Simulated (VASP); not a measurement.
Calculation: PBEsol GGA, VASP's PBE PAW potentials (set 64) (plane waves; VASP 6.6.1).

A VASP calculation is set up with these files.

INCAR:
```
ALGO  =  Normal
EDIFF  =  1E-6
EDIFFG  =  -0.005
ENCUT  =  620
GGA  =  PS
IBRION  =  2
ISIF  =  4
ISMEAR  =  0
LASPH  =  .TRUE.
LCHARG  =  .FALSE.
LREAL  =  .FALSE.
LWAVE  =  .FALSE.
NELM  =  100
NSW  =  40
PREC  =  Accurate
SIGMA  =  0.05
SYSTEM  =  SiO2
```

POSCAR:
```
SiO2
1
    2.4258562831    -4.2017064493     0.0000000000
    2.4258562831     4.2017064493     0.0000000000
    0.0000000000     0.0000000000     5.3332876095
Si O
3 6
Direct
  0.0000000000   0.4699249820   0.3333330000
  0.5300750180   0.5300750180   0.0000000000
  0.4699249820   0.0000000000   0.6666670000
  0.2672402983   0.4125802067   0.2145346247
  0.5874197933   0.8546600916   0.8812016247
  0.7327597017   0.1453399084   0.4521313753
  0.8546600916   0.5874197933   0.1187983753
  0.4125802067   0.2672402983   0.7854653753
  0.1453399084   0.7327597017   0.5478686247
```

File KPOINTS:
```
Automatic mesh
0
Gamma
6 6 5
0 0 0
```

POTCAR, in this order: Si O (PBE.64 set). Program: vasp_std.

What VASP printed:

### OUTCAR
```
 ion  position               nearest neighbor table
   1  0.000  0.470  0.333-   6 1.59   4 1.59   7 1.59   9 1.59   2 3.02   2 3.02   3 3.02   3 3.02
  LATTYP: Found a hexagonal cell.
 ALAT       =     4.8517126659
 C/A-ratio  =     1.0992587519
 Subroutine PRICEL returns:
 Original cell was already a primitive cell.
 Subroutine GETGRP returns: Found  6 space group operations
The static configuration has the point symmetry C_2 .
 The point group associated with its full space group is D_3 .
The dynamic configuration has the point symmetry C_2 .
 Subroutine INISYM returns: Found  6 space group operations
 Subroutine IBZKPT returns following result:
 Found     27 irreducible k-points:

 Following reciprocal coordinates:
            Coordinates               Weight
  0.000000  0.000000  0.000000      1.000000
  0.166667 -0.000000  0.000000      6.000000
  0.333333  0.000000  0.000000      6.000000
  0.500000  0.000000  0.000000      3.000000
  0.166667  0.166667  0.000000      6.000000
  0.333333  0.166667  0.000000     12.000000
  0.333333  0.333333  0.000000      2.000000
  0.000000  0.000000  0.200000      2.000000
...
```

File OSZICAR:
```
...
DAV:   6    -0.739741174149E+02    0.41686E-06   -0.82766E-07  1153   0.733E-03
  19 F= -.73974117E+02 E0= -.73974117E+02  d E =-.268855E-03
       N       E                     dE             d eps       ncg     rms          rms(c)
DAV:   1    -0.739742070127E+02   -0.89181E-04   -0.27024E-01  1566   0.367E+00    0.129E-01
DAV:   2    -0.739744558018E+02   -0.24879E-03   -0.48613E-03  1826   0.466E-01    0.744E-02
DAV:   3    -0.739743341626E+02    0.12164E-03   -0.12045E-04  1836   0.938E-02    0.316E-02
DAV:   4    -0.739743132264E+02    0.20936E-04   -0.86358E-05  1816   0.692E-02    0.617E-03
DAV:   5    -0.739743141025E+02   -0.87617E-06   -0.12908E-05  1806   0.265E-02    0.307E-03
DAV:   6    -0.739743138801E+02    0.22241E-06   -0.41545E-07  1128   0.522E-03
  20 F= -.73974314E+02 E0= -.73974314E+02  d E =-.465320E-03
       N       E                     dE             d eps       ncg     rms          rms(c)
DAV:   1    -0.739743755856E+02   -0.61483E-04   -0.71345E-03  1586   0.596E-01    0.217E-02
DAV:   2    -0.739743863757E+02   -0.10790E-04   -0.14186E-04  1831   0.797E-02    0.995E-03
DAV:   3    -0.739743843534E+02    0.20223E-05   -0.19133E-06  1219   0.123E-02    0.547E-03
DAV:   4    -0.739743836044E+02    0.74905E-06   -0.27874E-06  1114   0.137E-02
  21 F= -.73974384E+02 E0= -.73974384E+02  d E =-.697243E-04
       N       E                     dE             d eps       ncg     rms          rms(c)
DAV:   1    -0.739744115559E+02   -0.27202E-04   -0.58616E-02  1586   0.171E+00    0.622E-02
DAV:   2    -0.739745002130E+02   -0.88657E-04   -0.11610E-03  1831   0.228E-01    0.278E-02
DAV:   3    -0.739744841742E+02    0.16039E-04   -0.17306E-05  1816   0.351E-02    0.151E-02
DAV:   4    -0.739744782968E+02    0.58774E-05   -0.19531E-05  1806   0.351E-02    0.237E-03
DAV:   5    -0.739744786211E+02   -0.32421E-06   -0.37270E-06  1736   0.141E-02
  22 F= -.73974479E+02 E0= -.73974479E+02  d E =-.164741E-03
       N       E                     dE             d eps       ncg     rms          rms(c)
DAV:   1    -0.739744786747E+02   -0.37788E-06   -0.83189E-04  1641   0.204E-01    0.829E-03
DAV:   2    -0.739744798162E+02   -0.11415E-05   -0.16206E-05  1831   0.270E-02    0.318E-03
DAV:   3    -0.739744795527E+02    0.26358E-06   -0.24988E-07  1058   0.444E-03
  23 F= -.73974480E+02 E0= -.73974480E+02  d E =-.165673E-03
       N       E                     dE             d eps       ncg     rms          rms(c)
DAV:   1    -0.739745068077E+02   -0.26991E-04   -0.16456E-03  1596   0.289E-01    0.109E-02
DAV:   2    -0.739745086008E+02   -0.17931E-05   -0.32762E-05  1826   0.382E-02    0.535E-03
DAV:   3    -0.739745079616E+02    0.63918E-06   -0.56573E-07  1133   0.664E-03
  24 F= -.73974508E+02 E0= -.73974508E+02  d E =-.284090E-04
       N       E                     dE             d eps       ncg     rms          rms(c)
DAV:   1    -0.739745688264E+02   -0.60226E-04   -0.14836E-02  1586   0.867E-01    0.325E-02
DAV:   2    -0.739745863375E+02   -0.17511E-04   -0.29633E-04  1831   0.115E-01    0.160E-02
DAV:   3    -0.739745809727E+02    0.53648E-05   -0.56281E-06  1831   0.198E-02    0.770E-03
DAV:   4    -0.739745795574E+02    0.14153E-05   -0.43538E-06  1763   0.163E-02    0.147E-03
DAV:   5    -0.739745796328E+02   -0.75417E-07   -0.68644E-07  1083   0.608E-03
  25 F= -.73974580E+02 E0= -.73974580E+02  d E =-.100080E-03
       N       E                     dE             d eps       ncg     rms          rms(c)
DAV:   1    -0.739746173499E+02   -0.37792E-04   -0.59763E-02  1586   0.174E+00    0.652E-02
DAV:   2    -0.739746909784E+02   -0.73629E-04   -0.12151E-03  1826   0.232E-01    0.323E-02
DAV:   3    -0.739746693854E+02    0.21593E-04   -0.22700E-05  1831   0.399E-02    0.157E-02
DAV:   4    -0.739746636828E+02    0.57026E-05   -0.18387E-05  1826   0.333E-02    0.303E-03
DAV:   5    -0.739746639203E+02   -0.23753E-06   -0.29209E-06  1533   0.125E-02
  26 F= -.73974664E+02 E0= -.73974664E+02  d E =-.184368E-03
       N       E                     dE             d eps       ncg     rms          rms(c)
DAV:   1    -0.739744044041E+02    0.25928E-03   -0.23903E-01  1586   0.348E+00    0.131E-01
DAV:   2    -0.739747012691E+02   -0.29686E-03   -0.48773E-03  1826   0.465E-01    0.648E-02
DAV:   3    -0.739746153139E+02    0.85955E-04   -0.91047E-05  1831   0.798E-02    0.315E-02
DAV:   4    -0.739745926484E+02    0.22666E-04   -0.74095E-05  1826   0.669E-02    0.611E-03
DAV:   5    -0.739745935057E+02   -0.85726E-06   -0.12082E-05  1811   0.250E-02    0.443E-03
DAV:   6    -0.739745934495E+02    0.56214E-07   -0.20596E-07  1128   0.318E-03
  27 F= -.73974593E+02 E0= -.73974593E+02  d E =-.113897E-03
       N       E                     dE             d eps       ncg     rms          rms(c)
DAV:   1    -0.739745772464E+02    0.16259E-04   -0.12349E-01  1586   0.250E+00    0.934E-02
DAV:   2    -0.739747310376E+02   -0.15379E-03   -0.24850E-03  1826   0.333E-01    0.466E-02
DAV:   3    -0.739746871238E+02    0.43914E-04   -0.46733E-05  1836   0.574E-02    0.225E-02
DAV:   4    -0.739746760239E+02    0.11100E-04   -0.37624E-05  1821   0.476E-02    0.426E-03
DAV:   5    -0.739746763175E+02   -0.29356E-06   -0.60660E-06  1796   0.178E-02
  28 F= -.73974676E+02 E0= -.73974676E+02  d E =-.196765E-03
       N       E                     dE             d eps       ncg     rms          rms(c)
DAV:   1    -0.739746828502E+02   -0.68263E-05   -0.67289E-03  1586   0.578E-01    0.290E-02
DAV:   2    -0.739746963720E+02   -0.13522E-04   -0.17576E-04  1831   0.881E-02    0.127E-02
DAV:   3    -0.739746941903E+02    0.21817E-05   -0.28744E-06  1397   0.147E-02    0.666E-03
DAV:   4    -0.739746936491E+02    0.54116E-06   -0.28718E-06  1167   0.137E-02
  29 F= -.73974694E+02 E0= -.73974694E+02  d E =-.173316E-04
       N       E                     dE             d eps       ncg     rms          rms(c)
DAV:   1    -0.739746954453E+02   -0.12550E-05   -0.53027E-04  1586   0.163E-01    0.731E-03
DAV:   2    -0.739746966272E+02   -0.11820E-05   -0.13642E-05  1826   0.246E-02    0.330E-03
DAV:   3    -0.739746964850E+02    0.14219E-06   -0.19252E-07   943   0.392E-03
  30 F= -.73974696E+02 E0= -.73974696E+02  d E =-.201676E-04
       N       E                     dE             d eps       ncg     rms          rms(c)
DAV:   1    -0.739747125318E+02   -0.15905E-04   -0.32180E-03  1586   0.410E-01    0.174E-02
DAV:   2    -0.739747160338E+02   -0.35020E-05   -0.57951E-05  1840   0.506E-02    0.782E-03
DAV:   3    -0.739747150715E+02    0.96224E-06   -0.93138E-07  1148   0.837E-03
  31 F= -.73974715E+02 E0= -.73974715E+02  d E =-.185865E-04
       N       E                     dE             d eps       ncg     rms          rms(c)
DAV:   1    -0.739747119792E+02    0.40545E-05   -0.28755E-02  1576   0.123E+00    0.523E-02
DAV:   2    -0.739747434907E+02   -0.31511E-04   -0.50921E-04  1856   0.150E-01    0.235E-02
DAV:   3    -0.739747353852E+02    0.81055E-05   -0.92468E-06  1826   0.248E-02    0.125E-02
DAV:   4    -0.739747329370E+02    0.24481E-05   -0.75513E-06  1821   0.214E-02    0.205E-03
DAV:   5    -0.739747330722E+02   -0.13523E-06   -0.11438E-06  1098   0.783E-03
  32 F= -.73974733E+02 E0= -.73974733E+02  d E =-.365872E-04
       N       E                     dE             d eps       ncg     rms          rms(c)
DAV:   1    -0.739747331868E+02   -0.24980E-06   -0.69989E-04  1586   0.191E-01    0.785E-03
DAV:   2    -0.739747340644E+02   -0.87760E-06   -0.12394E-05  1816   0.234E-02    0.389E-03
DAV:   3    -0.739747338853E+02    0.17912E-06   -0.20660E-07   943   0.397E-03
  33 F= -.73974734E+02 E0= -.73974734E+02  d E =-.374003E-04
```

OUTCAR:
```
------------------------ aborting loop because EDIFF is reached ----------------------------------------
  FORCE on cell =-STRESS in cart. coord.  units (eV):
  Direction    XX          YY          ZZ          XY          YZ          ZX
  --------------------------------------------------------------------------------------
  Total        1.4508903      1.4508904      1.5092315      0.0000000      0.0000000      0.0000000
  in kB       21.3810668     21.3810689     22.2408135      0.0000000      0.0000000      0.0000000
  external PRESSURE =      21.6676497 kB  Pullay stress =       0.0000000 kB
  volume of cell :      108.72
      direct lattice vectors                 reciprocal lattice vectors
     2.420629695 -4.192653828  0.000000000     0.206557823 -0.119256209 -0.000000000
     2.420629695  4.192653828 -0.000000000     0.206557823  0.119256209 -0.000000000
     0.000000000  0.000000000  5.356343465     0.000000000  0.000000000  0.186694525
 POSITION                                       TOTAL-FORCE (eV/Angst)
 -----------------------------------------------------------------------------------
      3.53475     -2.26294      1.78545        -0.001452     -0.002514      0.000000
      2.61301      0.00000      0.00000         0.002903      0.000000      0.000000
      3.53475      2.26294      3.57090        -0.001452      0.002514      0.000000
      1.67283      0.52123      1.21714        -0.001848      0.004086      0.000992
      3.55344      1.18810      4.78804        -0.002614     -0.003643      0.000992
      2.03561     -2.48332      2.35375         0.004463      0.000442     -0.000992
      3.55344     -1.18810      0.56831        -0.002614      0.003643     -0.000992
      1.67283     -0.52123      4.13920        -0.001848     -0.004086     -0.000992
      2.03561      2.48332      3.00259         0.004463     -0.000442      0.000992
 -----------------------------------------------------------------------------------
    total drift:                               -0.001452      0.000120      0.000003
  FREE ENERGIE OF THE ION-ELECTRON SYSTEM (eV)
  ---------------------------------------------------
  free  energy   TOTEN  =       -73.9747338853 eV

  energy  without entropy=      -73.9747338853  energy(sigma->0) =      -73.97473389

 reached required accuracy - stopping structural energy minimisation
```
(Selected blocks of OUTCAR.)

CONTCAR:
```
SiO2
   1.00000000000000
     2.4206296947089077   -4.1926538284623103    0.0000000000000000
     2.4206296947089077    4.1926538284623103   -0.0000000000000000
     0.0000000000000000    0.0000000000000000    5.3563434649103270
  Si              O
     3     6
Direct
     0.9999999999868199    0.4602618153282604    0.3333330000000032
     0.5397381846849201    0.5397381846849201    0.0000000000000000
     0.4602618153282604    0.9999999999868199    0.6666669999999968
     0.2833767549456105    0.4076968047101765    0.2272333291537826
     0.5923031953324922    0.8756799502766419    0.8939003291537797
     0.7166232450131815    0.1243200497218973    0.4394326708462168
     0.8756799502766419    0.5923031953324922    0.1060996708462205
     0.4076968047101765    0.2833767549456105    0.7727666708462171
     0.1243200497218973    0.7166232450131815    0.5605673291537836
```

### OUTCAR
```
 val. band max:        1.3442805364   @ k =   0.3333   0.3333   0.0000

 cond. band min:       7.2099251605   @ k =   0.0000   0.0000   0.0000


 Fermi energy:         1.6077001943

 k-point     1 :       0.0000    0.0000    0.0000
  band No.  band energies     occupation
      1     -18.0060      2.00000
      2     -16.4239      2.00000
      3     -16.4239      2.00000
      4     -15.7524      2.00000
      5     -15.7523      2.00000
      6     -15.7143      2.00000
      7      -6.7051      2.00000
      8      -6.7050      2.00000
      9      -4.0786      2.00000
     10      -3.9479      2.00000
     11      -3.7862      2.00000
     12      -3.7862      2.00000
     13      -1.6593      2.00000
     14      -1.6593      2.00000
     15      -1.2759      2.00000
     16      -1.0758      2.00000
     17      -0.0371      2.00000
     18      -0.0371      2.00000
     19       0.0611      2.00000
     20       0.2845      2.00000
     21       0.2846      2.00000
     22       0.3582      2.00000
     23       1.0956      2.00000
     24       1.0956      2.00000
     25       7.2099      0.00000
     26      10.4579      0.00000
     27      10.4579      0.00000
     28      11.2887      0.00000
     29      11.2887      0.00000

 k-point     2 :       0.1667   -0.0000    0.0000
  band No.  band energies     occupation
      1     -17.9184      2.00000
      2     -16.5083      2.00000
      3     -16.4110      2.00000
      4     -15.7959      2.00000
      5     -15.7710      2.00000
      6     -15.7171      2.00000
      7      -6.7495      2.00000
      8      -6.5344      2.00000
      9      -4.0687      2.00000
     10      -3.9663      2.00000
     11      -3.8999      2.00000
     12      -3.6506      2.00000
     13      -1.7872      2.00000
     14      -1.5947      2.00000
     15      -1.2657      2.00000
     16      -0.9158      2.00000
     17      -0.3147      2.00000
     18      -0.0607      2.00000
     19       0.0280      2.00000
...
```

The compound is SiO2 in the quartz structure. This cell is one point of a volume scan, at 0.94 of the reference volume. Symmetry was kept, so distortions that lower it aren't found.
